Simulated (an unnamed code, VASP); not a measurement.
# Two plane-wave programs on SiSnCl2

```xyz
4
Lattice="4.0880 0.0000 0.0000 -2.0440 3.5403 0.0000 0.0000 0.0000 34.5467" Properties=species:S:1:pos:R:3 pbc="T T T"
Si    0.0000    2.3602   16.3691
Sn    2.0440    1.1801   15.6201
Cl    0.0000    2.3602   18.4604
Cl    2.0440    1.1801   13.2704
```

Alike in both runs: task single point; functional PBE; dispersion D3(BJ); k mesh 9 × 9 × 1; occupations gaussian, width 0.02 eV; no spin polarisation.

|  | VASP | unnamed code |
| --- | --- | --- |
| version | VASP 6.6.1 | unnamed code |
| potentials or method | VASP PAW PBE potentials, release 64 (Si, Sn_d, Cl) | scalar-relativistic, plane waves, PAW |
| plane-wave cutoff (eV) | 520 | 420 |
| valence electrons in the cell | 32 | 32 |

VASP gave:

| Item | Value |
| --- | --- |
| gap on the k mesh at the Fermi level (eV) | 1.01 |
| least direct gap on the mesh (eV) | 1.01 |
| rms of the force components (eV/Å) | 0.333 |

Task: Which values does the unnamed code return?

Result: gap on the k mesh at the Fermi level (eV): 1.01; least direct gap on the mesh (eV): 1.01; rms of the force components (eV/Å): 0.324.

Atom by atom the forces differ by 0.018 eV/Å (rms over components).

Caveats: spin-orbit coupling is left out, which moves the levels of the heavy elements. PBE gaps usually lie below the measured ones, often by a third to a half.

Cost of the runs:

|  | VASP | unnamed code |
| --- | --- | --- |
| wall time | not given | 13 s |
| run on | 1 core | 1 thread |
| processor | Intel Xeon Platinum 8259CL (Skylake/Cascade Lake) | Arm Neoverse V1 |
| launch command | `mpirun -np 1 vasp_std > vasp.out` | `dft run input.yaml --threads 1 --pin off --max-ram 3072MiB --backend cpu --events-out ev --progress --plain --runs-dir out` |

Each time is that of a single run on a host shared with other jobs, which can slow it. A run may also have computed things that aren't shown. The unnamed code was a development build.
